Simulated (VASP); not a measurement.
# ZrGeS (P4/nmm) in VASP: settings compared

The runs below take ZrGeS through single point, with PBEsol, r2SCAN.

All numbers are computed with VASP 6.6.1; they aren't measurements. Logs are shortened: lines on timing, memory, paths and dates and some standing lists are left out, and cuts for length are marked.

## (1) The cell of the first run

The structure is tetragonal, space group P4/nmm (No. 129). Conventional cell: a = 3.580 Å, b = 3.580 Å, c = 7.874 Å, α = 90.00°, β = 90.00°, γ = 90.00°. Within 3.3 Å of Ge (site symmetry -4m2) lie 4 Ge at 2.53 Å and 4 Zr at 2.81 Å. Zr (site symmetry 4mm) has 5 S at 2.67 to 2.69 Å and 4 Ge at 2.81 Å and 4 Zr at 3.58 Å within 3.6 Å. S (site symmetry 4mm) has 5 Zr at 2.67 to 2.69 Å and 8 S at 3.13 to 3.58 Å and 4 Ge at 3.51 Å within 3.6 Å.

## (2) Single point, PBEsol

Contents of INCAR:

```
PREC = Accurate
ENCUT = 520
EDIFF = 1E-6
ISMEAR = -1
SIGMA = 0.1
LREAL = F
LASPH = T
NELM = 60
ALGO = Normal
ISIF = 2
LWAVE = F
LCHARG = F
GGA = PS
NBANDS = 41
```

Contents of KPOINTS:

```
regular mesh
0
Gamma
  5 5 3
```

Contents of POSCAR:

```
ZrGeS
1.0
    3.5800800000      0.0000000000      0.0000000000
    0.0000000000      3.5800800000      0.0000000000
    0.0000000000      0.0000000000      7.8741920000
Ge Zr S
2 2 2
Direct
    0.0000000000      0.0000000000      0.0000000000
    0.5000000000      0.5000000000      0.0000000000
    0.0000000000      0.5000000000      0.2750000000
    0.5000000000      0.0000000000      0.7250000000
    0.0000000000      0.5000000000      0.6170000000
    0.5000000000      0.0000000000      0.3830000000
```

Potentials or basis: VASP PAW PBE potentials, release 64 (Ge_d, Zr_sv, S).

Command:

```console
cat potpaw_PBE.64/Ge_d/POTCAR potpaw_PBE.64/Zr_sv/POTCAR potpaw_PBE.64/S/POTCAR > POTCAR
mpirun -np 1 vasp_std > vasp.out
```

OUTCAR:

```text
PREC = Accurate
   ENCUT = 520
   EDIFF = 1E-6
   ISMEAR = -1
   LREAL = F
   LASPH = T
   NELM = 60
   ISIF = 2
   GGA = PS

 ion  position               nearest neighbor table
   1  0.000  0.000  0.000-   2 2.53   2 2.53   2 2.53   2 2.53   3 2.81   4 2.81   4 2.81   3 2.81

   2  0.500  0.500  0.000-   1 2.53   1 2.53   1 2.53   1 2.53   4 2.81   4 2.81   3 2.81   3 2.81

   3  0.000  0.500  0.275-   6 2.67   6 2.67   6 2.67   6 2.67   5 2.69   1 2.81   2 2.81   2 2.81
                             1 2.81
   4  0.500  0.000  0.725-   5 2.67   5 2.67   5 2.67   5 2.67   6 2.69   1 2.81   1 2.81   2 2.81
                             2 2.81
   5  0.000  0.500  0.617-   4 2.67   4 2.67   4 2.67   4 2.67   3 2.69
   6  0.500  0.000  0.383-   3 2.67   3 2.67   3 2.67   3 2.67   4 2.69

  LATTYP: Found a simple tetragonal cell.
 ALAT       =     3.5800800000
 C/A-ratio  =     2.1994458224

  Lattice vectors:

 A1 = (   3.5800800000,   0.0000000000,   0.0000000000)
 A2 = (   0.0000000000,   3.5800800000,   0.0000000000)
 A3 = (   0.0000000000,   0.0000000000,   7.8741920000)

Analysis of symmetry for initial positions (statically):
=====================================================================
 Subroutine PRICEL returns:
 Original cell was already a primitive cell.

 Routine SETGRP: Setting up the symmetry group for a
 simple tetragonal supercell.

 Subroutine GETGRP returns: Found 16 space group operations
 (whereof  8 operations were pure point group operations)
 out of a pool of 16 trial point group operations.

The static configuration has the point symmetry D_2d.
 The point group associated with its full space group is D_4h.

Analysis of symmetry for dynamics (positions and initial velocities):
=====================================================================
 Subroutine PRICEL returns:
 Original cell was already a primitive cell.

 Routine SETGRP: Setting up the symmetry group for a
 simple tetragonal supercell.

 Subroutine GETGRP returns: Found 16 space group operations
 (whereof  8 operations were pure point group operations)
 out of a pool of 16 trial point group operations.

The dynamic configuration has the point symmetry D_2d.
 The point group associated with its full space group is D_4h.

 Subroutine INISYM returns: Found 16 space group operations
 (whereof  8 operations are pure point group operations),
 and found     1 'primitive' translations

----------------------------------------------------------------------------------------

                                     Primitive cell

  volume of cell :     100.9233

  direct lattice vectors                    reciprocal lattice vectors
     3.580080000  0.000000000  0.000000000     0.279323367  0.000000000  0.000000000
     0.000000000  3.580080000  0.000000000     0.000000000  0.279323367  0.000000000
     0.000000000  0.000000000  7.874192000     0.000000000  0.000000000  0.126997157

  length of vectors
     3.580080000  3.580080000  7.874192000     0.279323367  0.279323367  0.126997157

  position of ions in fractional coordinates (direct lattice)
     0.000000000  0.000000000  0.000000000
     0.500000000  0.500000000  0.000000000
     0.000000000  0.500000000  0.275000000
     0.500000000  0.000000000  0.725000000
     0.000000000  0.500000000  0.617000000
     0.500000000  0.000000000  0.383000000

  ion indices of the primitive-cell ions
   primitive index   ion index
                 1           1
                 2           2
                 3           3
                 4           4
                 5           5
                 6           6

----------------------------------------------------------------------------------------

 KPOINTS: regular mesh

Automatic generation of k-mesh.
 Grid dimensions read from file:
 generate k-points for:    5    5    3

 Generating k-lattice:

  Cartesian coordinates                     Fractional coordinates (reciprocal lattice)
     0.055864673  0.000000000  0.000000000     0.200000000  0.000000000  0.000000000
     0.000000000  0.055864673  0.000000000     0.000000000  0.200000000  0.000000000
     0.000000000  0.000000000  0.042332386     0.000000000  0.000000000  0.333333333

  Length of vectors
     0.055864673  0.055864673  0.042332386

  Shift w.r.t. Gamma in fractional coordinates (k-lattice)
     0.000000000  0.000000000  0.000000000

 Subroutine IBZKPT returns following result:
 ===========================================

 Found     12 irreducible k-points:

 Following reciprocal coordinates:
            Coordinates               Weight
  0.000000  0.000000  0.000000      1.000000
  0.200000  0.000000  0.000000      4.000000
  0.400000  0.000000  0.000000      4.000000
  0.200000  0.200000  0.000000      4.000000
  0.400000  0.200000  0.000000      8.000000
  0.400000  0.400000  0.000000      4.000000
  0.000000  0.000000  0.333333      2.000000
  0.200000  0.000000  0.333333      8.000000
  0.400000  0.000000  0.333333      8.000000
  0.200000  0.200000  0.333333      8.000000
  0.400000  0.200000  0.333333     16.000000
  0.400000  0.400000  0.333333      8.000000
   k-points           NKPTS =     12   k-points in BZ     NKDIM =     12   number of bands    NBANDS=     41
   number of dos      NEDOS =    301   number of ions     NIONS =      6
   total plane-waves  NPLWV =  47040
   dimension x,y,z NGX =    28 NGY =   28 NGZ =   60
   dimension x,y,z NGXF=    56 NGYF=   56 NGZF=  120
   ions per type =               2   2   2
   NGX,Y,Z   is equivalent  to a cutoff of  13.00, 13.00, 12.67 a.u.
   NGXF,Y,Z  is equivalent  to a cutoff of  26.00, 26.00, 25.34 a.u.
 SYSTEM =  unknown system
   PREC   = accura    normal or accurate (medium, high low for compatibility)
   ISTART =      0    job   : 0-new  1-cont  2-samecut
   ICHARG =      2    charge: 1-file 2-atom 10-const
   ISPIN  =      1    spin polarized calculation?
   LNONCOLLINEAR =      F non collinear calculations
   LSORBIT =      F    spin-orbit coupling
   LASPH  =      T    aspherical Exc in radial PAW
   ENCUT  =  520.0 eV  38.22 Ry    6.18 a.u.   6.66  6.66 14.64*2*pi/ulx,y,z
   NELM   =     60;   NELMIN=  2; NELMDL= -5     # of ELM steps
   EDIFF  = 0.1E-05   stopping-criterion for ELM
   LREAL  =      F    real-space projection
   EDIFFG = 0.1E-04   stopping-criterion for IOM
   NSW    =      0    number of steps for IOM
   IBRION =     -1    ionic relax: 0-MD 1-quasi-New 2-CG
   NFREE  =      0    steps in history (QN), initial steepest desc. (CG)
   ISIF   =      2    stress and relaxation
   ISYM   =      2    0-nonsym 1-usesym 2-fastsym
   POTIM  = 0.5000    time-step for ionic-motion
   TEBEG  =    0.0;   TEEND  =   0.0 temperature during run
   PSTRESS=    0.0 pullay stress
   NELECT =      64.0000    total number of electrons
   NUPDOWN=      -1.0000    fix difference up-down
   EMIN   =  10.00;   EMAX   =-10.00  energy-range for DOS
   EFERMI =   0.00;   METHOD = LEGACY
   ISMEAR =    -1;   SIGMA  =   0.10  broadening in eV -4-tet -1-fermi 0-gaus
   EFERMI_NEDOS =   21; number of points for ismear=-14 and -15
   IALGO  =     38    algorithm
   IMIX   =      4    mixing-type and parameters
     AMIX     =   0.40;   BMIX     =  1.00
     AMIX_MAG =   1.60;   BMIX_MAG =  1.00
  volume/ion in A,a.u.               =      16.82       113.51
  Fermi-wavevector in a.u.,A,eV,Ry     =   1.406493  2.657887 26.915363  1.978223
  Thomas-Fermi vector in A             =   2.528848
   LORBIT       =      0    0 simple, 1 ext, 2 COOP (PROOUT), +10 PAW based schemes
   GGA     = PS    functional components
   LHFCALC =     F    Hartree Fock is set to
   AEXX    =    0.0000 exact exchange contribution
   IVDW    =     0    specifies the selected vdW correction
   LEPSILON=     F    determine dielectric tensor
   LRPA    =     F    only Hartree local field effects (RPA)
 non-spin polarized calculation
  energy-cutoff  :      520.00
  volume of cell :      100.92
 maximum number of plane-waves:      2741
 NGX is ok and might be reduce to    28
   NGX = 13   NGY = 13   NGZ = 29

 number of electron      63.9999993 magnetization

 Free energy of the ion-electron system (eV)
  ---------------------------------------------------
  ext. energy  EPLUGINS =         0.00000000
  ---------------------------------------------------
  free energy    TOTEN  =       -44.32421441 eV

  energy without entropy =      -44.25383888  energy(sigma->0) =      -44.28902664

 E-fermi :   9.9875     XC(G=0): -11.8745

 val. band max:        9.9217441687   @ k =   0.4000   0.0000   0.0000
 cond. band min:       9.9900087198   @ k =   0.2000   0.2000   0.0000
 fundamental gap:      0.0682645511
 Fermi energy:         9.9874743265

 k-point     1 :       0.0000    0.0000    0.0000
  band No.  band energies     occupation
      1     -39.5850      2.00000
      2     -39.5824      2.00000
      3     -17.7757      2.00000
      4     -17.7006      2.00000
      5     -17.6217      2.00000
      6     -17.6217      2.00000
[... 33 lines left out ...]
     40      13.7641      0.00000
     41      13.7684      0.00000

 k-point     2 :       0.2000    0.0000    0.0000
  band No.  band energies     occupation
      1     -39.5801      2.00000
      2     -39.5780      2.00000
      3     -17.7633      2.00000
      4     -17.7069      2.00000
      5     -17.6981      2.00000
      6     -17.6964      2.00000
[... 33 lines left out ...]
     40      13.3335      0.00000
     41      13.9720      0.00000

 k-point     3 :       0.4000    0.0000    0.0000
  band No.  band energies     occupation
      1     -39.5719      2.00000
      2     -39.5711      2.00000
      3     -17.8401      2.00000
      4     -17.8382      2.00000
      5     -17.7202      2.00000
      6     -17.6997      2.00000
[... 347 lines left out ...]
      2     -39.5667      2.00000
      3     -17.8227      2.00000
      4     -17.8217      2.00000
      5     -17.7084      2.00000
      6     -17.6959      2.00000
[... 33 lines left out ...]
     40      13.8377      0.00000
     41      14.1472      0.00000

 k-point    12 :       0.4000    0.4000    0.3333
  band No.  band energies     occupation
      1     -39.5598      2.00000
      2     -39.5596      2.00000
      3     -17.8002      2.00000
      4     -17.7943      2.00000
      5     -17.7893      2.00000
      6     -17.7831      2.00000
[... 33 lines left out ...]
     40      14.3641      0.00000
     41      14.5304      0.00000

------------------------ aborting loop because EDIFF is reached ----------------------------------------

  FORCE on cell =-STRESS in cart. coord.  units (eV):
  Direction    XX          YY          ZZ          XY          YZ          ZX
  --------------------------------------------------------------------------------------
  -------------------------------------------------------------------------------------
  Total        1.9973141      1.9973141      4.0119431      0.0000000      0.0000000      0.0000000
  in kB       31.7077544     31.7077544     63.6903867      0.0000000      0.0000000      0.0000000
  external PRESSURE =      42.3686318 kB  Pullay stress =       0.0000000 kB

 VOLUME and BASIS-vectors are now :
 -----------------------------------------------------------------------------
  energy-cutoff  :      520.00
  volume of cell :      100.92
      direct lattice vectors                 reciprocal lattice vectors
     3.580080000  0.000000000  0.000000000     0.279323367  0.000000000  0.000000000
     0.000000000  3.580080000  0.000000000     0.000000000  0.279323367  0.000000000
     0.000000000  0.000000000  7.874192000     0.000000000  0.000000000  0.126997157

 POSITION                                       TOTAL-FORCE (eV/Angst)
 -----------------------------------------------------------------------------------
      0.00000      0.00000      0.00000        -0.000000      0.000000      0.000000
      1.79004      1.79004      0.00000         0.000000     -0.000000      0.000000
      0.00000      1.79004      2.16540        -0.000000      0.000000      0.414063
      1.79004      0.00000      5.70879         0.000000      0.000000     -0.414063
      0.00000      1.79004      4.85838        -0.000000      0.000000      0.250172
      1.79004      0.00000      3.01582        -0.000000     -0.000000     -0.250172
 -----------------------------------------------------------------------------------
    total drift:                                0.000000      0.000000      0.000000

  FREE ENERGIE OF THE ION-ELECTRON SYSTEM (eV)
  ---------------------------------------------------
  free  energy   TOTEN  =       -44.3242144103 eV

  energy  without entropy=      -44.2538388791  energy(sigma->0) =      -44.28902664
```

Run time: 23 s. Hardware: 1 thread of Intel Xeon 6975P-C (Granite Rapids), shared host; peak memory 0.22 GiB.

Results:

| Quantity | Value |
| --- | --- |
| Free energy | -44.3242 eV |
| Pressure | 4.2 GPa |
| Largest force | 0.414 eV/Å |
| Band gap on the k mesh | zero (bands 32 and 33 overlap by 0.51 eV) |

Forces in eV/Å, atoms in the order of the input:
```
Ge   0.000  0.000  0.000
Ge   0.000  0.000  0.000
Zr   0.000  0.000  0.414
Zr   0.000  0.000 -0.414
S    0.000  0.000  0.250
S    0.000  0.000 -0.250
```

Levels at points of the mesh, in eV from the Fermi level:
```tsv
k point	band 30	band 31	band 32	band 33	band 34	band 35
(0.00, 0.00, 0.00)	-2.25	-2.25	-1.19	-0.37	0.33	0.93
```

Caveat: the cell stands under pressure; the PAW data sets were made with another functional, which shifts forces and pressure a little.

(Part 1 of 2 ends here.)

The gap in the log of VASP goes by the Fermi energy; the results here count the filled bands.